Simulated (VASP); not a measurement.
All values below come from r2SCAN meta-GGA with spin-orbit coupling, VASP's PBE PAW potentials (set 64) (plane waves; VASP).

A VASP calculation is set up with these files.

**INCAR**
```
! general
SYSTEM      =  NaTaO3
PREC        =  Accurate
ENCUT       =  520
LREAL       =  .FALSE.   ! projection in real space or not
LASPH       =  .TRUE.

! electronic loop
EDIFF       =  1E-6   ! SCF stop (eV)
NELM        =  100   ! most electronic steps
ALGO        =  Normal   ! blocked Davidson
LMAXMIX     =  6   ! l cut-off of mixed one-centre charges
LMIXTAU     =  .TRUE.

! smearing
ISMEAR      =  0
SIGMA       =  0.05

! functional
METAGGA     =  R2SCAN
GGA_COMPAT  =  .FALSE.

! spin
MAGMOM      =  0 0 0 0 0 0 0 0 0 0 0 0 0 0 0
LSORBIT     =  .TRUE.

! output
LWAVE       =  .FALSE.
LCHARG      =  .FALSE.
```

File KPOINTS_OPT:
```
k-points along high-symmetry lines
8
Line-mode
Reciprocal
  0.000000   0.000000   0.000000 ! GAMMA
  0.000000   0.500000   0.000000 ! X

  0.000000   0.500000   0.000000 ! X
  0.500000   0.500000   0.000000 ! M

  0.500000   0.500000   0.000000 ! M
  0.000000   0.000000   0.000000 ! GAMMA

  0.000000   0.000000   0.000000 ! GAMMA
  0.500000   0.500000   0.500000 ! R

  0.500000   0.500000   0.500000 ! R
  0.000000   0.500000   0.000000 ! X

  0.500000   0.500000   0.500000 ! R
  0.500000   0.500000   0.000000 ! M
```

### KPOINTS
```
kpoints
0
G
 5 5 5
```

**POSCAR**
```
NaTaO3
3.947860
  1.0000000000   0.0000000000   0.0000000000
  0.0000000000   1.0000000000   0.0000000000
  0.0000000000   0.0000000000   1.0000000000
Na Ta O
1 1 3
Cartesian
  0.0000000000   0.0000000000   0.0000000000
  0.5000000000   0.5000000000   0.5000000000
  0.5000000000   0.0000000000   0.5000000000
  0.0000000000   0.5000000000   0.5000000000
  0.5000000000   0.5000000000   0.0000000000
```

POTCAR, in this order: Na_pv Ta_pv O (PBE.64 set). Program: vasp_ncl.

What VASP printed:

**OUTCAR**
```
 ion  position               nearest neighbor table
   1  0.000  0.000  0.000-
   2  0.500  0.500  0.500-   3 1.97   4 1.97   5 1.97   5 1.97   3 1.97   4 1.97
   3  0.500  0.000  0.500-   2 1.97   2 1.97
   4  0.000  0.500  0.500-   2 1.97   2 1.97
   5  0.500  0.500  0.000-   2 1.97   2 1.97
  LATTYP: Found a simple cubic cell.
 ALAT       =     3.9478600000
 Subroutine PRICEL returns:
 Original cell was already a primitive cell.
 Subroutine GETGRP returns: Found 48 space group operations
The static configuration has the point symmetry O_h .
The dynamic configuration has the point symmetry O_h .
The overall configuration has the point symmetry O_h .
 Subroutine INISYM returns: Found 48 space group operations
 Subroutine IBZKPT returns following result:
 Found     10 irreducible k-points:

 Following reciprocal coordinates:
            Coordinates               Weight
  0.000000  0.000000  0.000000      1.000000
  0.200000  0.000000  0.000000      6.000000
  0.400000  0.000000  0.000000      6.000000
  0.200000  0.200000  0.000000     12.000000
  0.400000  0.200000  0.000000     24.000000
...
```

OSZICAR:
```
       N       E                     dE             d eps       ncg     rms          rms(c)
DAV:   1     0.391204483098E+03    0.39120E+03   -0.19772E+04   920   0.190E+03
DAV:   2    -0.487964508497E+02   -0.44000E+03   -0.42423E+03   984   0.534E+02
DAV:   3    -0.100591522782E+03   -0.51795E+02   -0.51006E+02   976   0.184E+02
DAV:   4    -0.102722635900E+03   -0.21311E+01   -0.21142E+01  1028   0.397E+01
DAV:   5    -0.102784967984E+03   -0.62332E-01   -0.62096E-01  1092   0.677E+00    0.387E+01
DAV:   6    -0.857160879965E+02    0.17069E+02   -0.25833E+01  1024   0.503E+01    0.148E+01
DAV:   7    -0.844760101854E+02    0.12401E+01   -0.18564E+00  1016   0.134E+01    0.745E+00
DAV:   8    -0.873426195352E+02   -0.28666E+01   -0.12095E+00   888   0.112E+01    0.108E+00
DAV:   9    -0.847950287949E+02    0.25476E+01   -0.53737E-01   896   0.725E+00    0.390E-01
DAV:  10    -0.850145378609E+02   -0.21951E+00   -0.10340E-01   972   0.301E+00    0.240E-01
DAV:  11    -0.849554112383E+02    0.59127E-01   -0.14099E-02   904   0.125E+00    0.207E-01
DAV:  12    -0.850224547530E+02   -0.67044E-01   -0.23006E-02   896   0.164E+00    0.532E-02
DAV:  13    -0.850249808817E+02   -0.25261E-02   -0.54801E-03   920   0.721E-01    0.652E-02
DAV:  14    -0.850235542229E+02    0.14267E-02   -0.15316E-04  1112   0.145E-01    0.501E-02
DAV:  15    -0.850260205147E+02   -0.24663E-02   -0.69816E-04   908   0.239E-01    0.155E-02
DAV:  16    -0.850268731555E+02   -0.85264E-03   -0.45613E-04   900   0.247E-01    0.126E-02
DAV:  17    -0.850269171210E+02   -0.43966E-04   -0.18210E-05   936   0.447E-02    0.130E-02
DAV:  18    -0.850269699245E+02   -0.52803E-04   -0.26588E-05   940   0.378E-02    0.240E-03
DAV:  19    -0.850269908772E+02   -0.20953E-04   -0.10882E-05   904   0.331E-02    0.418E-03
DAV:  20    -0.850269921301E+02   -0.12529E-05   -0.15684E-06   728   0.111E-02    0.138E-03
DAV:  21    -0.850269922173E+02   -0.87202E-07   -0.17808E-07   528   0.383E-03
   1 F= -.85026992E+02 E0= -.85026992E+02  d E =-.450150E-24  mag=    -0.0000     0.0000     0.0000
       N       E                     dE             ncg
       N       E                     dE             ncg
       N       E                     dE             ncg
       N       E                     dE             ncg
       N       E                     dE             ncg
```

File OUTCAR:
```
------------------------ aborting loop because EDIFF is reached ----------------------------------------
  FORCE on cell =-STRESS in cart. coord.  units (eV):
  Direction    XX          YY          ZZ          XY          YZ          ZX
  --------------------------------------------------------------------------------------
  Total        0.1510272      0.1510272      0.1510272      0.0000000     -0.0000000     -0.0000000
  in kB        3.9326061      3.9326061      3.9326061      0.0000000     -0.0000000     -0.0000000
  external PRESSURE =       3.9326061 kB  Pullay stress =       0.0000000 kB
  volume of cell :       61.53
      direct lattice vectors                 reciprocal lattice vectors
     3.947860000  0.000000000  0.000000000     0.253301789  0.000000000  0.000000000
     0.000000000  3.947860000  0.000000000     0.000000000  0.253301789  0.000000000
     0.000000000  0.000000000  3.947860000     0.000000000  0.000000000  0.253301789
 POSITION                                       TOTAL-FORCE (eV/Angst)
 -----------------------------------------------------------------------------------
      0.00000      0.00000      0.00000         0.000000      0.000000      0.000000
      1.97393      1.97393      1.97393         0.000000      0.000000      0.000000
      1.97393      0.00000      1.97393         0.000000      0.000000      0.000000
      0.00000      1.97393      1.97393         0.000000      0.000000      0.000000
      1.97393      1.97393      0.00000         0.000000      0.000000      0.000000
 -----------------------------------------------------------------------------------
    total drift:                                0.000000      0.000000      0.000000
  FREE ENERGIE OF THE ION-ELECTRON SYSTEM (eV)
  ---------------------------------------------------
  free  energy   TOTEN  =       -85.0269922173 eV

  energy  without entropy=      -85.0269922173  energy(sigma->0) =      -85.02699222

 Ion:    1  E_soc:     -0.0006775

 Ion:    2  E_soc:     -1.1214698

 Ion:    3  E_soc:     -0.0005678

 Ion:    4  E_soc:     -0.0005678

 Ion:    5  E_soc:     -0.0005678
```
(Selected blocks of OUTCAR.)

The structure comes from a computed database's NaTaO3 entry (Pm-3m); how it stands against other phases isn't given here. The cell was not relaxed at this level.
